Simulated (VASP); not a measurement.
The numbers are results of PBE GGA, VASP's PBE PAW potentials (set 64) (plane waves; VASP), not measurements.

VASP ran on this input.

### KPOINTS
```
Automatic
0
G
6 3 1
```

### INCAR
```
ALGO = Normal
DIPOL = 0.5 0.5 0.5
EDIFF = 1E-5
EDIFFG = -0.03
ENCUT = 450
GGA = PE
IBRION = 2
IDIPOL = 3
ISIF = 2
ISMEAR = 0
LASPH = T
LCHARG = F
LDIPOL = T
LMAXMIX = 4
LREAL = Auto
LWAVE = T
NELM = 100
NELMIN = 4
NSW = 120
PREC = Normal
SIGMA = 0.05
SYSTEM = ZnF2(110) slab
```

POSCAR:
```
ZnF2(110) slab
1.0
  3.1862536171   0.0000000000   0.0000000000
  0.0000000000   6.7945878252   0.0000000000
  0.0000000000   0.0000000000  32.3199757989
F Zn
20 10
Cart
  0.0000000000   3.3972939126   8.1152056778
  0.0000000000   6.7945878252  11.4868555202
  1.5931268086   5.5453342214   9.2642106068
  1.5931268086   1.2492536038   9.2642106068
  0.0000000000   3.3972939126  10.6992607505
  0.0000000000   3.3972939126  14.8287800668
  1.5931268086   2.0543453820  12.7720444745
  1.5931268086   4.7402424432  12.7720444745
  0.0000000000   6.7945878252  14.0972724588
  3.1862536171   6.7945878252  18.2227033401
  1.5931268086   5.4713294373  16.1599878995
  1.5931268086   1.3232583879  16.1599878995
  3.1862536171   3.3972939126  17.4911957321
  0.0000000000   3.3972939126  21.6207150484
  1.5931268086   2.0543453820  19.5479313244
  1.5931268086   4.7402424432  19.5479313244
  3.1862536171   6.7945878252  20.8331202787
  1.5931268086   5.5453342214  23.0557651921
  1.5931268086   1.2492536038  23.0557651921
  3.1862536171   3.3972939126  24.2047701211
  0.0000000000   6.7945878252   9.4916558755
  1.5931268086   3.3972939126   9.2544408275
  0.0000000000   3.3972939126  12.7336763097
  1.5931268086   6.7945878252  12.8017402169
  3.1862536171   6.7945878252  16.1599878995
  1.5931268086   3.3972939126  16.1599878995
  3.1862536171   3.3972939126  19.5862994892
  1.5931268086   6.7945878252  19.5182355820
  3.1862536171   6.7945878252  22.8283199234
  1.5931268086   3.3972939126  23.0655349714
```

POTCAR, in this order: F Zn (PBE.64 set). Program: vasp_std.

Q: What does the run give for the energy per atom (σ→0)?

A: 
| Quantity | Result |
|---|---|
| energy per atom (σ→0) | -3.841 eV/atom |

### OSZICAR
```
...
  22 F= -.11523240E+03 E0= -.11523240E+03  d E =-.802063E-03
       N       E                     dE             d eps       ncg     rms          rms(c)
DAV:   1    -0.115230792107E+03    0.16110E-02   -0.68717E-01  2496   0.268E+00    0.134E-01
DAV:   2    -0.115232955386E+03   -0.21633E-02   -0.22465E-02  2664   0.484E-01    0.697E-02
DAV:   3    -0.115232929986E+03    0.25401E-04   -0.26845E-04  2772   0.809E-02    0.582E-02
DAV:   4    -0.115232910761E+03    0.19224E-04   -0.15755E-05  2072   0.922E-02    0.333E-02
DAV:   5    -0.115232905954E+03    0.48072E-05   -0.94511E-05  3300   0.131E-01
  23 F= -.11523291E+03 E0= -.11523291E+03  d E =-.503956E-03
```

The cell is a thin slab with vacuum, built from ZnF2 (rutile): (110) face.
